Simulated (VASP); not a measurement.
Level of theory: PBE GGA, VASP's PBE PAW potentials (set 64) (plane waves; VASP).

VASP ran on this input.

INCAR:
```
SYSTEM=InAgTe2
PREC=Accurate; ENCUT=400; LREAL=.FALSE.
LASPH=.TRUE.
EDIFF=1E-6; NELM=100; ALGO=Normal
LMAXMIX=4
ISMEAR=0; SIGMA=0.05
GGA=PE
LWAVE=.TRUE.; LCHARG=.FALSE.
```

File KPOINTS:
```
Automatic mesh
0
Gamma
4 4 4
0 0 0
```

POSCAR:
```
InAgTe2
1.0
 -3.2901732070   3.2901732070   6.4651214986
  3.2901732070  -3.2901732070   6.4651214986
  3.2901732070   3.2901732070  -6.4651214986
Ag In Te
2 2 4
Direct
  0.7500000000   0.2500000000   0.5000000000
  0.0000000000   0.0000000000   0.0000000000
  0.2500000000   0.7500000000   0.5000000000
  0.5000000000   0.5000000000   0.0000000000
  0.1196715014   0.1250000000   0.4946715014
  0.6303284986   0.6250000000   0.5053284986
  0.3750000000   0.8803284986   0.0053284986
  0.8750000000   0.3696715014   0.9946715014
```

POTCAR, in this order: Ag In_d Te (PBE.64 set). Program: vasp_std.

Output of the run:

**OUTCAR**
```
 ion  position               nearest neighbor table
   1  0.750  0.250  0.500-   8 2.81   6 2.81   7 2.81   5 2.81
   2  0.000  0.000  0.000-   5 2.81   6 2.81   7 2.81   8 2.81
   3  0.250  0.750  0.500-   7 2.85   6 2.85   8 2.85   5 2.85
   4  0.500  0.500  0.000-   6 2.85   7 2.85   5 2.85   8 2.85
   5  0.120  0.125  0.495-   2 2.81   1 2.81   4 2.85   3 2.85
   6  0.630  0.625  0.505-   1 2.81   2 2.81   3 2.85   4 2.85
   7  0.375  0.880  0.005-   1 2.81   2 2.81   4 2.85   3 2.85
   8  0.875  0.370  0.995-   1 2.81   2 2.81   3 2.85   4 2.85
  LATTYP: Found a body centered tetragonal cell.
 ALAT       =     6.5803464140
 C/A-ratio  =     1.9649790731
 Subroutine PRICEL returns:
 Original cell was already a primitive cell.
 Subroutine GETGRP returns: Found  8 space group operations
The static configuration has the point symmetry S_4 .
 The point group associated with its full space group is D_2d.
The dynamic configuration has the point symmetry S_4 .
 Subroutine INISYM returns: Found  8 space group operations
 Subroutine IBZKPT returns following result:
 Found     13 irreducible k-points:

 Following reciprocal coordinates:
            Coordinates               Weight
  0.000000  0.000000  0.000000      1.000000
...
```

### OSZICAR
```
       N       E                     dE             d eps       ncg     rms          rms(c)
DAV:   1     0.517521006851E+03    0.51752E+03   -0.26630E+04  1118   0.131E+03
DAV:   2     0.355612654541E+02   -0.48196E+03   -0.46797E+03  1194   0.332E+02
DAV:   3    -0.231929470013E+02   -0.58754E+02   -0.57418E+02  1363   0.136E+02
DAV:   4    -0.259436211117E+02   -0.27507E+01   -0.27354E+01  1356   0.297E+01
DAV:   5    -0.260769835887E+02   -0.13336E+00   -0.13327E+00  1702   0.675E+00    0.106E+01
DAV:   6    -0.254464190701E+02    0.63056E+00   -0.20962E+00  1280   0.151E+01    0.733E+00
DAV:   7    -0.254507036745E+02   -0.42846E-02   -0.91751E-01  1526   0.437E+00    0.339E+00
DAV:   8    -0.254505246447E+02    0.17903E-03   -0.34190E-02  1325   0.115E+00    0.139E+00
DAV:   9    -0.254511698174E+02   -0.64517E-03   -0.11901E-02  1537   0.676E-01    0.397E-01
DAV:  10    -0.254520519651E+02   -0.88215E-03   -0.23286E-03  1215   0.239E-01    0.636E-02
DAV:  11    -0.254521040987E+02   -0.52134E-04   -0.30108E-04  1452   0.136E-01    0.616E-02
DAV:  12    -0.254521470342E+02   -0.42935E-04   -0.73946E-05  1229   0.421E-02    0.207E-02
DAV:  13    -0.254521748875E+02   -0.27853E-04   -0.30016E-05  1080   0.214E-02    0.709E-03
DAV:  14    -0.254521772338E+02   -0.23462E-05   -0.18976E-06  1041   0.947E-03    0.277E-03
DAV:  15    -0.254521780972E+02   -0.86345E-06   -0.18627E-06   904   0.748E-03
   1 F= -.25452178E+02 E0= -.25451834E+02  d E =-.688255E-03
```

**OUTCAR**
```
------------------------ aborting loop because EDIFF is reached ----------------------------------------
  FORCE on cell =-STRESS in cart. coord.  units (eV):
  Direction    XX          YY          ZZ          XY          YZ          ZX
  --------------------------------------------------------------------------------------
  Total       -0.1020663     -0.1020663      0.0746591      0.0000000      0.0000000      0.0000000
  in kB       -0.5841422     -0.5841422      0.4272864      0.0000000      0.0000000      0.0000000
  external PRESSURE =      -0.2469994 kB  Pullay stress =       0.0000000 kB
  volume of cell :      279.95
      direct lattice vectors                 reciprocal lattice vectors
    -3.290173207  3.290173207  6.465121499     0.000000000  0.151967683  0.077338067
     3.290173207 -3.290173207  6.465121499     0.151967683  0.000000000  0.077338067
     3.290173207  3.290173207 -6.465121499     0.151967683  0.151967683  0.000000000
  FREE ENERGIE OF THE ION-ELECTRON SYSTEM (eV)
  ---------------------------------------------------
  free  energy   TOTEN  =       -25.4521780972 eV

  energy  without entropy=      -25.4514898425  energy(sigma->0) =      -25.45183397
```
(Selected blocks of OUTCAR.)

The structure was generated: InAgTe2 was put into the chalcopyrite type (I-42d), which need not be its known phase. It was relaxed first.
